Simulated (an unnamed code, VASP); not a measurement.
**Ga3AsP2: VASP beside the unnamed code**

Wanted: the spread between two codes on one cell, functional and k mesh. The cell is taken from a series of runs on this material, whose earlier steps may have relaxed, scaled, displaced or heated it; both programs get it as it stands.

Program: the unnamed code. Level of theory: plane waves, with VASP 6.6.1 beside it; PBEsol. Results are calculated unless marked as measured.

## 1. The starting structure

The cell holds 12 atoms: 6 Ga, 2 As and 4 P. Its edges and angles: a = 3.900 Å, b = 3.900 Å, c = 16.510 Å, α = 90.0°, β = 90.0°, γ = 90.0°. It derives from GaAs. The structure's axis is c.

Structure file:

```xyz
12
Lattice="3.9001 0.0000 0.0000 0.0000 3.9001 0.0000 0.0000 0.0000 16.5098" Properties=species:S:1:pos:R:3 pbc="T T T"
Ga    0.0000    0.0000    0.6716
Ga    1.9500    1.9500    3.5584
Ga    0.0000    0.0000    6.4453
Ga    1.9500    1.9500    9.1304
Ga    0.0000    0.0000   11.8133
Ga    1.9500    1.9500   14.4962
As    1.9500    0.0000    2.1161
As    0.0000    1.9500    5.0008
P     1.9500    0.0000    7.7870
P     0.0000    1.9500   10.4718
P     1.9500    0.0000   13.1549
P     0.0000    1.9500   15.8397
```

## 2. VASP: G0W0 gap, PBEsol

Quasiparticle shifts depend on high empty states and on the cores, so they are the hardest test of two PAW sets.

Lines of VASP's logs that name or quote its potential files are left out.

The run reads the wave functions of an earlier VASP run, which isn't shown here.

INCAR

```
SYSTEM = Ga3AsP2
PREC = Accurate
ENCUT = 430
ISMEAR = 0
SIGMA = 0.01
LREAL = .FALSE.
GGA = PS
NBANDS = 320
ALGO = EVGW0
NELMGW = 1
ENCUTGW = 60
NOMEGA = 64
PRECFOCK = Fast
NBANDSGW = 64
LWAVE = .FALSE.
LCHARG = .FALSE.
```

POSCAR

```
Ga3AsP2
1.0
    3.9000961645      0.0000000000      0.0000000000
    0.0000000000      3.9000961645      0.0000000000
    0.0000000000      0.0000000000     16.5097913006
Ga As P
6 2 4
Direct
    0.0000000000      0.0000000000      0.0406770084
    0.5000000000      0.5000000000      0.2155352080
    0.0000000000      0.0000000000      0.3903934076
    0.5000000000      0.5000000000      0.5530310174
    0.0000000000      0.0000000000      0.7155352080
    0.5000000000      0.5000000000      0.8780393986
    0.5000000000      0.0000000000      0.1281726223
    0.0000000000      0.5000000000      0.3028977937
    0.5000000000      0.0000000000      0.4716572027
    0.0000000000      0.5000000000      0.6342792214
    0.5000000000      0.0000000000      0.7967911945
    0.0000000000      0.5000000000      0.9594132133
```

KPOINTS

```
Automatic mesh
0
Gamma
4 4 2
0 0 0
```

Potentials, in the order of the species: Ga_d_GW, As_GW and P_GW (PBE family, release 64).

Launch:

```
$ mpirun -np 16 vasp_std
```

Numbers of over 12 decimals in the logs are rounded to 6 here.

The log of the run:

```text
[banner, memory and clock lines left out]
running   16 mpi-ranks, on    1 nodes
 distrk:  each k-point on   16 cores,    1 groups
 distr:  one band on    1 cores,   16 groups

 POSCAR found type information on POSCAR GaAsP
 POSCAR found :  3 types and      12 ions
|                                                                             |
|           W    W    AA    RRRRR   N    N  II  N    N   GGGG   !!!           |
|           W    W   A  A   R    R  NN   N  II  NN   N  G    G  !!!           |
|           W    W  A    A  R    R  N N  N  II  N N  N  G       !!!           |
|           W WW W  AAAAAA  RRRRR   N  N N  II  N  N N  G  GGG   !            |
|           WW  WW  A    A  R   R   N   NN  II  N   NN  G    G                |
|           W    W  A    A  R    R  N    N  II  N    N   GGGG   !!!           |
|                                                                             |
|     For optimal performance we recommend to set                             |
|       NCORE = 2 up to number-of-cores-per-socket                            |
|     NCORE specifies how many cores store one orbital (NPAR=cpu/NCORE).      |
|     This setting can greatly improve the performance of VASP for DFT.       |
|     The default, NCORE=1 might be grossly inefficient on modern             |
|     multi-core architectures or massively parallel machines. Do your        |
|     Unfortunately you need to use the default for GW and RPA                |
|     calculations (for HF NCORE is supported but not extensively tested      |
|     yet).                                                                   |
|                                                                             |

|                                                                             |
|               ----> ADVICE to this user running VASP <----                  |
|                                                                             |
|     You enforced a specific xc type in the INCAR file but a different       |
|     [... a line on the potential file left out ...]
|     I HOPE YOU KNOW WHAT YOU ARE DOING!                                     |
|                                                                             |

|                                                                             |
|           W    W    AA    RRRRR   N    N  II  N    N   GGGG   !!!           |
|           W    W   A  A   R    R  NN   N  II  NN   N  G    G  !!!           |
|           W    W  A    A  R    R  N N  N  II  N N  N  G       !!!           |
|           W WW W  AAAAAA  RRRRR   N  N N  II  N  N N  G  GGG   !            |
|           WW  WW  A    A  R   R   N   NN  II  N   NN  G    G                |
|           W    W  A    A  R    R  N    N  II  N    N   GGGG   !!!           |
|                                                                             |
|     The default for ENCUTGWSOFT is different in this version of VASP.       |
|     please manually set ENCUTGWSOFT =60 in the INCAR file.                  |
|                                                                             |

 LDA part: xc-table for (Slater+PW92), standard interpolation
 found WAVECAR, reading the header
 POSCAR, INCAR and KPOINTS ok, starting setup
 FFT: planning ... GRIDC
 FFT: planning ... GRID_SOFT
 FFT: planning ... GRID
 reading WAVECAR
 the WAVECAR file was read successfully
 initial charge from wavefunction

 The Fermi energy was updated, please check that it is located mid-gap
 values below the HOMO (VB) or above the LUMO (CB) will cause erroneous energies
 E-fermi :   4.8082

 calculate exact exchange contribution
 the WAVEDER file was read successfully
energies w=
    0.000    0.000    0.454    0.000    0.906    0.000    1.357    0.000
    1.805    0.000    2.249    0.000    2.688    0.000    3.122    0.000
    3.551    0.000    3.974    0.000    4.392    0.000    4.803    0.000
    5.209    0.000    5.609    0.000    6.005    0.000    6.395    0.000
    6.782    0.000    7.165    0.000    7.546    0.000    7.924    0.000
    8.301    0.000    8.677    0.000    9.053    0.000    9.431    0.000
    9.810    0.000   10.193    0.000   10.579    0.000   10.971    0.000
   11.369    0.000   11.775    0.000   12.190    0.000   12.615    0.000
   13.053    0.000   13.505    0.000   13.974    0.000   14.461    0.000
   14.969    0.000   15.501    0.000   16.061    0.000   16.652    0.000
   17.279    0.000   17.948    0.000   18.664    0.000   19.434    0.000
   20.268    0.000   21.175    0.000   22.169    0.000   23.264    0.000
   24.480    0.000   25.839    0.000   27.373    0.000   29.119    0.000
   31.127    0.000   33.463    0.000   36.218    0.000   39.517    0.000
   43.538    0.000   48.548    0.000   54.958    0.000   63.445    0.000
   75.195    0.000   92.512    0.000  120.517    0.000  173.379    0.000
 responsefunction array rank=     304
 LDA part: xc-table for (Slater+PW92), standard interpolation

 allocating   4 responsefunctions rank=   304
 shmem allocating  64 responsefunctions rank=   304
 response function shared by NCSHMEM nodes    1
 Doing            4  frequencies on each core in blocks of           64
NQ=   1    0.0000    0.0000    0.0000,
|.........|.........|.........|.........|.........|.........|.........|.........
 performed       1410000 updates of chi_q(r,r)
 total number of BLAS operations        942.66 Gflops
NQ=   2    0.2500    0.0000    0.0000,
|.........|.........|.........|.........|.........|.........|.........|.........
 performed       3476000 updates of chi_q(r,r)
 total number of BLAS operations       2103.44 Gflops
NQ=   3    0.5000    0.0000    0.0000,
|.........|.........|.........|.........|.........|.........|.........|.........
 performed       5132000 updates of chi_q(r,r)
 total number of BLAS operations       2971.96 Gflops
NQ=   4    0.2500    0.2500    0.0000,
|.........|.........|.........|.........|.........|.........|.........|.........
 performed       7362000 updates of chi_q(r,r)
 total number of BLAS operations       4243.77 Gflops
NQ=   5    0.5000    0.2500    0.0000,
|.........|.........|.........|.........|.........|.........|.........|.........
 performed       9428000 updates of chi_q(r,r)
 total number of BLAS operations       5378.41 Gflops
NQ=   6    0.5000    0.5000    0.0000,
|.........|.........|.........|.........|.........|.........|.........|.........
 performed      10838000 updates of chi_q(r,r)
 total number of BLAS operations       6028.52 Gflops
NQ=   7    0.0000    0.0000    0.5000,
|.........|.........|.........|.........|.........|.........|.........|.........
 performed      12248000 updates of chi_q(r,r)
 total number of BLAS operations       6938.84 Gflops
NQ=   8    0.2500    0.0000    0.5000,
|.........|.........|.........|.........|.........|.........|.........|.........
 performed      14314000 updates of chi_q(r,r)
 total number of BLAS operations       8090.88 Gflops
NQ=   9    0.5000    0.0000    0.5000,
|.........|.........|.........|.........|.........|.........|.........|.........
 performed      15970000 updates of chi_q(r,r)
 total number of BLAS operations       8905.96 Gflops
NQ=  10    0.2500    0.2500    0.5000,
|.........|.........|.........|.........|.........|.........|.........|.........
 performed      18200000 updates of chi_q(r,r)
 total number of BLAS operations      10149.35 Gflops
NQ=  11    0.5000    0.2500    0.5000,
|.........|.........|.........|.........|.........|.........|.........|.........
 performed      20266000 updates of chi_q(r,r)
 total number of BLAS operations      11301.38 Gflops
NQ=  12    0.5000    0.5000    0.5000,
|.........|.........|.........|.........|.........|.........|.........|.........
 performed      21676000 updates of chi_q(r,r)
 total number of BLAS operations      11995.55 Gflops
 resolving degeneracies of screened two electron integrals

 calculate QP shifts <psi_nk| G(iteration)W_0 |psi_nk>: iteration 1
 entering main loop
```

OUTCAR, selected parts (step 2):

```text
ion  position               nearest neighbor table
   1  0.000  0.000  0.041-  12 2.37  12 2.37   7 2.43   7 2.43
   2  0.500  0.500  0.216-   7 2.43   8 2.43   7 2.43   8 2.43
   3  0.000  0.000  0.390-   9 2.37   9 2.37   8 2.43   8 2.43
   4  0.500  0.500  0.553-  10 2.37  10 2.37   9 2.37   9 2.37
   5  0.000  0.000  0.716-  11 2.37  11 2.37  10 2.37  10 2.37
   6  0.500  0.500  0.878-  11 2.37  11 2.37  12 2.37  12 2.37
   7  0.500  0.000  0.128-   2 2.43   2 2.43   1 2.43   1 2.43
   8  0.000  0.500  0.303-   2 2.43   2 2.43   3 2.43   3 2.43
   9  0.500  0.000  0.472-   3 2.37   3 2.37   4 2.37   4 2.37
  10  0.000  0.500  0.634-   4 2.37   4 2.37   5 2.37   5 2.37
  11  0.500  0.000  0.797-   6 2.37   6 2.37   5 2.37   5 2.37
  12  0.000  0.500  0.959-   1 2.37   1 2.37   6 2.37   6 2.37

  LATTYP: Found a simple tetragonal cell.
 ALAT       =     3.9000961645
 C/A-ratio  =     4.2331754409

 Subroutine GETGRP returns: Found  8 space group operations
 (whereof  4 operations were pure point group operations)

The static configuration has the point symmetry C_2v.
 The point group associated with its full space group is D_2d.

 Found     12 irreducible k-points:

   k-points           NKPTS =     12   k-points in BZ     NKDIM =     32   number of bands    NBANDS=    320

   dimension x,y,z NGX =    28 NGY =   28 NGZ =  112
   dimension x,y,z NGXF=    56 NGYF=   56 NGZF=  224

   ENCUT  =  430.0 eV  31.60 Ry    5.62 a.u.   6.59  6.59 27.91*2*pi/ulx,y,z

   NELECT =     108.0000    total number of electrons

  energy-cutoff  :      430.00
  volume of cell :      251.13
      direct lattice vectors                 reciprocal lattice vectors
     3.900096164  0.000000000  0.000000000     0.256403934  0.000000000  0.000000000
     0.000000000  3.900096164  0.000000000     0.000000000  0.256403934  0.000000000
     0.000000000  0.000000000 16.509791301     0.000000000  0.000000000  0.060570118

 k-points in reciprocal lattice and weights: Automatic mesh
   0.00000000  0.00000000  0.00000000       0.031
   0.25000000  0.00000000  0.00000000       0.125
   0.50000000  0.00000000  0.00000000       0.062
   0.25000000  0.25000000  0.00000000       0.125
   0.50000000  0.25000000  0.00000000       0.125
   0.50000000  0.50000000  0.00000000       0.031
   0.00000000  0.00000000  0.50000000       0.031
   0.25000000  0.00000000  0.50000000       0.125
   0.50000000  0.00000000  0.50000000       0.062
   0.25000000  0.25000000  0.50000000       0.125
   0.50000000  0.25000000  0.50000000       0.125
   0.50000000  0.50000000  0.50000000       0.031

 E-fermi :   4.8082

 QP shifts <psi_nk| G(iteration)W_0 |psi_nk>: iteration 1
 for sc-GW calculations column KS-energies equals QP-energies in previous step
 and V_xc(KS)=  KS-energies - (<T + V_ion + V_H > + <T+V_H+V_ion>^1  + <V_x>^1)
 k-point   1 :       0.0000    0.0000    0.0000
  band No.  KS-energies  QP-energies   sigma(KS)   V_xc(KS)     V^pw_x(r,r')   Z            occupation Imag(sigma)
    ...
     51       3.1452       2.9762     -12.0533     -11.8306     -13.8523       0.7588       2.0000       0.0508
     52       4.1202       4.0452     -12.4869     -12.3896     -13.6916       0.7711       2.0000       0.0340
     53       4.1848       4.0784     -12.3856     -12.2475     -13.8901       0.7707       2.0000       0.0412
     54       4.1848       4.0784     -12.3856     -12.2475     -13.8901       0.7707       2.0000       0.0412
     55       5.4348       6.2511     -10.4885     -11.5389      -7.2878       0.7771       0.0000      -0.0461
     56       5.4643       5.7690      -9.0107      -9.4003      -5.4182       0.7820       0.0000      -0.0553
     57       5.5175       5.9986      -9.4973     -10.1161      -5.9669       0.7775       0.0000      -0.0538
     58       5.6846       6.0605      -9.1394      -9.6209      -5.5480       0.7807       0.0000      -0.0554
    ...

 k-point   2 :       0.2500    0.0000    0.0000
  band No.  KS-energies  QP-energies   sigma(KS)   V_xc(KS)     V^pw_x(r,r')   Z            occupation Imag(sigma)
    ...
     51       3.2089       3.0450     -12.2419     -12.0261     -14.0669       0.7592       2.0000       0.0499
     52       3.2958       3.1841     -12.1208     -11.9748     -13.6118       0.7646       2.0000       0.0415
     53       3.3425       3.2311     -12.0874     -11.9418     -13.5695       0.7653       2.0000       0.0414
     54       3.9529       3.8413     -12.1956     -12.0505     -13.7968       0.7694       2.0000       0.0441
     55       5.9807       6.5532      -9.9000     -10.6382      -6.4256       0.7756       0.0000      -0.0532
     56       6.0269       6.5850      -9.7720     -10.4908      -6.2652       0.7765       0.0000      -0.0538
     57       6.0793       6.6623      -9.8986     -10.6500      -6.4139       0.7758       0.0000      -0.0533
     58       6.4571       6.9472      -9.6370     -10.2721      -5.9072       0.7717       0.0000      -0.0610
    ...

 k-point   3 :       0.5000    0.0000    0.0000
  band No.  KS-energies  QP-energies   sigma(KS)   V_xc(KS)     V^pw_x(r,r')   Z            occupation Imag(sigma)
    ...
     51       2.7439       2.5551     -12.2886     -12.0382     -14.3007       0.7542       2.0000       0.0542
     52       2.7525       2.5635     -12.2956     -12.0448     -14.3095       0.7539       2.0000       0.0544
     53       3.3465       3.2060     -11.7361     -11.5518     -13.5388       0.7624       2.0000       0.0510
     54       3.3614       3.2196     -11.7486     -11.5627     -13.5568       0.7624       2.0000       0.0515
     55       6.0280       6.6634     -10.2526     -11.0746      -6.8615       0.7729       0.0000      -0.0524
     56       6.0280       6.6634     -10.2526     -11.0746      -6.8615       0.7729       0.0000      -0.0524
     57       6.0953       6.7303     -10.1997     -11.0205      -6.7858       0.7736       0.0000      -0.0529
     58       6.0953       6.7303     -10.1997     -11.0205      -6.7858       0.7736       0.0000      -0.0529
    ...

 k-point   4 :       0.2500    0.2500    0.0000
  band No.  KS-energies  QP-energies   sigma(KS)   V_xc(KS)     V^pw_x(r,r')   Z            occupation Imag(sigma)
    ...
     51       2.4094       2.2198     -11.8030     -11.5511     -13.7227       0.7526       2.0000       0.0552
     52       2.4387       2.2472     -11.7317     -11.4781     -13.5839       0.7550       2.0000       0.0541
     53       2.9534       2.8057     -11.9265     -11.7325     -13.6097       0.7611       2.0000       0.0467
     54       2.9799       2.8323     -12.0004     -11.8061     -13.7003       0.7597       2.0000       0.0473
     55       6.1411       6.5799      -9.3538      -9.9156      -5.8816       0.7811       0.0000      -0.0526
     56       7.1985       7.7270      -9.7274     -10.4132      -5.9871       0.7706       0.0000      -0.0631
     57       7.2192       7.7590      -9.7775     -10.4791      -6.0004       0.7693       0.0000      -0.0637
     58       7.4764       8.1560     -10.3034     -11.1939      -6.5190       0.7631       0.0000      -0.0666
    ...

[... 4 further parts left out ...]
```

(Continued in part 2 of 2.)

[Lines on the potential files, build, host, timing and source positions are cut from VASP's logs without a mark.]

[Logs are printed without paths, hosts, clocks, repeated set-up lines and the standing remarks that a program may print on its own settings, such as how far it seeks lower states.]

[Hosts, paths, dates, database ids (printed as entryN), source tags and the programs' standing remarks are cut or masked in the printed files.]

[VASP runs that did not converge can be left out without a line of their own.]
